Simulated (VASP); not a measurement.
**Cu5C2: single point with rev-vdW-DF2**

Slab: Cu5C2, a slab with vacuum.

```
CELL_PARAMETERS angstrom
2.55600 0.00000 0.00000
-1.27800 2.21356 0.00000
0.00000 0.00000 24.59800
ATOMIC_POSITIONS crystal
Cu 0.00000 0.00000 0.26425
Cu 0.33333 0.66667 0.34909
Cu 0.66667 0.33333 0.43394
Cu 0.00000 0.00000 0.51878
Cu 0.33333 0.66667 0.60363
C 0.33333 0.66667 0.73575
C 0.66667 0.33333 0.73575
```

The cell was built by a generator and needn't be a form met in nature.

```json
{
 "Program": "VASP 6.6.1",
 "Task": "single point",
 "Functional": "rev-vdW-DF2",
 "Potentials or basis": "VASP PAW PBE potentials, release 64 (Cu, C)",
 "Cutoff": "520 eV",
 "k mesh": "12 × 12 × 1",
 "Occupations": "fermi-dirac, width 0.05 eV",
 "Spin": "no spin polarisation"
}
```

```yaml
Largest_force: 0.096 eV/Å
Band_gap_on_the_k_mesh: none (metal or under the smearing width)
```

Forces in eV/Å, atoms in the order of the input:
```
Cu   0.000  0.000  0.096
Cu   0.000  0.000  0.031
Cu   0.000  0.000  0.006
Cu   0.000  0.000 -0.013
Cu   0.000  0.000 -0.093
C    0.000  0.000 -0.033
C    0.000  0.000  0.006
```

Levels at points of the mesh, in eV from the Fermi level:
| k point | band 30 | band 31 | band 32 | band 33 | band 34 | band 35 |
| --- | --- | --- | --- | --- | --- | --- |
| (0.00, 0.00, 0.00) | -1.72 | -1.72 | -1.62 | -1.62 | -0.89 | -0.12 |
| (0.50, 0.00, 0.00) | -0.31 | 0.51 | 1.04 | 1.33 | 1.56 | 1.78 |

It took 8.5 min on 1 thread of Intel(R) Xeon(R) Platinum 8259CL CPU @ 2.50GHz (Skylake/Cascade Lake) (shared host), peak memory 0.69 GiB.

Caveat: the PAW data sets were made with another functional, which shifts forces and pressure a little.
